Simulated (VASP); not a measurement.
Level of theory: PBEsol GGA, VASP's PBE PAW potentials (set 64) (plane waves; VASP 6.6.1).

Input for VASP

File KPOINTS:
```
Automatic mesh
0
Gamma
6 6 6
0 0 0
```

**INCAR**
```
# general
SYSTEM  = GaFe3
PREC    = Accurate
ENCUT   = 300   # plane-wave cut-off (eV)
LREAL   = .False.   # projection in real space or not
LASPH   = .True.

# electronic loop
EDIFF   = 1E-6   # SCF stop (eV)
NELM    = 100   # most electronic steps
ALGO    = Normal   # blocked Davidson
LMAXMIX = 4   # l cut-off of mixed one-centre charges

# smearing
ISMEAR  = 0   # Gaussian
SIGMA   = 0.272   # width (eV)

# functional
GGA     = PS   # PBEsol

# spin
ISPIN   = 2

# ions
ISIF    = 2   # forces and stress, cell fixed

# output
LWAVE   = .False.
LCHARG  = .False.
LORBIT  = 11   # lm-projected
```

POSCAR:
```
GaFe3
7.276060
  0.5000000000   0.0000000000   0.0000000000
  0.0000000000   0.5000000000   0.0000000000
  0.0000000000   0.0000000000   0.5000000000
Ga Fe
1 3
Cart
  0.0000000000   0.0000000000   0.0000000000
  0.0000000000   0.2500000000   0.2500000000
  0.2500000000   0.0000000000   0.2500000000
  0.2500000000   0.2500000000   0.0000000000
```

POTCAR, in this order: Ga_d Fe (PBE.64 set). Program: vasp_std. The INCAR's line for the spin-polarised start is left out here.

Output of the run:

OUTCAR:
```
 ion  position               nearest neighbor table
   1  0.000  0.000  0.000-   2 2.57   3 2.57   4 2.57   2 2.57   3 2.57   2 2.57   4 2.57   2 2.57
                             3 2.57   4 2.57   3 2.57   4 2.57
   2  0.000  0.500  0.500-   1 2.57   3 2.57   4 2.57   1 2.57   4 2.57   1 2.57   3 2.57   1 2.57
                             3 2.57   4 2.57   4 2.57   3 2.57
   3  0.500  0.000  0.500-   1 2.57   2 2.57   4 2.57   1 2.57   4 2.57   2 2.57   4 2.57   4 2.57
                             1 2.57   2 2.57   1 2.57   2 2.57
   4  0.500  0.500  0.000-   1 2.57   2 2.57   3 2.57   2 2.57   3 2.57   1 2.57   3 2.57   3 2.57
                             1 2.57   2 2.57   2 2.57   1 2.57
  LATTYP: Found a simple cubic cell.
 ALAT       =     3.6380300000
 Subroutine PRICEL returns:
 Original cell was already a primitive cell.
 Subroutine GETGRP returns: Found 48 space group operations
The static configuration has the point symmetry O_h .
The dynamic configuration has the point symmetry O_h .
The overall configuration has the point symmetry O_h .
 Subroutine INISYM returns: Found 48 space group operations
 Subroutine IBZKPT returns following result:
 Found     20 irreducible k-points:

 Following reciprocal coordinates:
            Coordinates               Weight
  0.000000  0.000000  0.000000      1.000000
  0.166667  0.000000  0.000000      6.000000
  0.333333  0.000000  0.000000      6.000000
  0.500000  0.000000  0.000000      3.000000
  0.166667  0.166667  0.000000     12.000000
  0.333333  0.166667  0.000000     24.000000
  0.500000  0.166667  0.000000     12.000000
  0.333333  0.333333  0.000000     12.000000
  0.500000  0.333333  0.000000     12.000000
  0.500000  0.500000  0.000000      3.000000
  0.166667  0.166667  0.166667      8.000000
  0.333333  0.166667  0.166667     24.000000
  0.500000  0.166667  0.166667     12.000000
  0.333333  0.333333  0.166667     24.000000
  0.500000  0.333333  0.166667     24.000000
  0.500000  0.500000  0.166667      6.000000
  0.333333  0.333333  0.333333      8.000000
...
```

### OSZICAR
```
       N       E                     dE             d eps       ncg     rms          rms(c)
DAV:   1     0.207496560686E+03    0.20750E+03   -0.12058E+04  2348   0.151E+03
DAV:   2    -0.134429266909E+02   -0.22094E+03   -0.20855E+03  2244   0.344E+02
DAV:   3    -0.331665766992E+02   -0.19724E+02   -0.18927E+02  2356   0.109E+02
DAV:   4    -0.335253032887E+02   -0.35873E+00   -0.35802E+00  2528   0.169E+01
DAV:   5    -0.335321208128E+02   -0.68175E-02   -0.68168E-02  2484   0.223E+00    0.221E+01
DAV:   6    -0.321478580965E+02    0.13843E+01   -0.31361E+01  2588   0.712E+01    0.142E+01
DAV:   7    -0.307750546604E+02    0.13728E+01   -0.63979E+00  2504   0.363E+01    0.615E+00
DAV:   8    -0.307480248037E+02    0.27030E-01   -0.28882E-01  2496   0.390E+00    0.233E+00
DAV:   9    -0.307131553352E+02    0.34869E-01   -0.49755E-02  2792   0.232E+00    0.760E-01
DAV:  10    -0.307098441168E+02    0.33112E-02   -0.47373E-03  2428   0.733E-01    0.206E-01
DAV:  11    -0.307096377748E+02    0.20634E-03   -0.39123E-04  2928   0.255E-01    0.623E-02
DAV:  12    -0.307096347920E+02    0.29827E-05   -0.57454E-05  2360   0.668E-02    0.280E-02
DAV:  13    -0.307096346055E+02    0.18658E-06   -0.73006E-06  2648   0.228E-02
   1 F= -.30709635E+02 E0= -.30670320E+02  d E =-.786294E-01  mag=     6.8535
```

**OUTCAR**
```
------------------------ aborting loop because EDIFF is reached ----------------------------------------
  FORCE on cell =-STRESS in cart. coord.  units (eV):
  Direction    XX          YY          ZZ          XY          YZ          ZX
  --------------------------------------------------------------------------------------
  Total       -1.8916581     -1.8916581     -1.8916581     -0.0000000     -0.0000000     -0.0000000
  in kB      -62.9440082    -62.9440082    -62.9440082     -0.0000000     -0.0000000     -0.0000000
  external PRESSURE =     -62.9440082 kB  Pullay stress =       0.0000000 kB
  volume of cell :       48.15
      direct lattice vectors                 reciprocal lattice vectors
     3.638030000  0.000000000  0.000000000     0.274874039  0.000000000  0.000000000
     0.000000000  3.638030000  0.000000000     0.000000000  0.274874039  0.000000000
     0.000000000  0.000000000  3.638030000     0.000000000  0.000000000  0.274874039
 POSITION                                       TOTAL-FORCE (eV/Angst)
 -----------------------------------------------------------------------------------
      0.00000      0.00000      0.00000         0.000000      0.000000      0.000000
      0.00000      1.81902      1.81902         0.000000      0.000000      0.000000
      1.81902      0.00000      1.81902         0.000000      0.000000      0.000000
      1.81902      1.81902      0.00000         0.000000      0.000000      0.000000
 -----------------------------------------------------------------------------------
    total drift:                                0.000000     -0.000000     -0.000000
  FREE ENERGIE OF THE ION-ELECTRON SYSTEM (eV)
  ---------------------------------------------------
  free  energy   TOTEN  =       -30.7096346055 eV

  energy  without entropy=      -30.6310051951  energy(sigma->0) =      -30.67031990

 total charge

# of ion       s       p       d       tot
------------------------------------------
    1        0.890   0.938  10.024  11.852
    2        0.450   0.509   6.244   7.204
    3        0.450   0.509   6.244   7.204
    4        0.450   0.509   6.244   7.204
--------------------------------------------------
tot          2.241   2.466  28.756  33.463

 magnetization (x)

# of ion       s       p       d       tot
------------------------------------------
    1       -0.013  -0.136   0.018  -0.131
    2        0.000  -0.009   2.323   2.315
    3        0.000  -0.009   2.323   2.315
    4        0.000  -0.009   2.323   2.315
--------------------------------------------------
tot         -0.012  -0.163   6.989   6.813
```
(Selected blocks of OUTCAR.)

At this cut-off the stress carries a Pulay error, which pulls relaxed volumes low. The run has a spin-polarised start.

The structure comes from a computed database's GaFe3 entry (Pm-3m); how it stands against other phases isn't given here. The cell was not relaxed at this level. The run is one of a series of settings (GGA = PS, POTCAR Ga_d Fe (PBE.64 set) against the base run), some of them coarse on purpose.
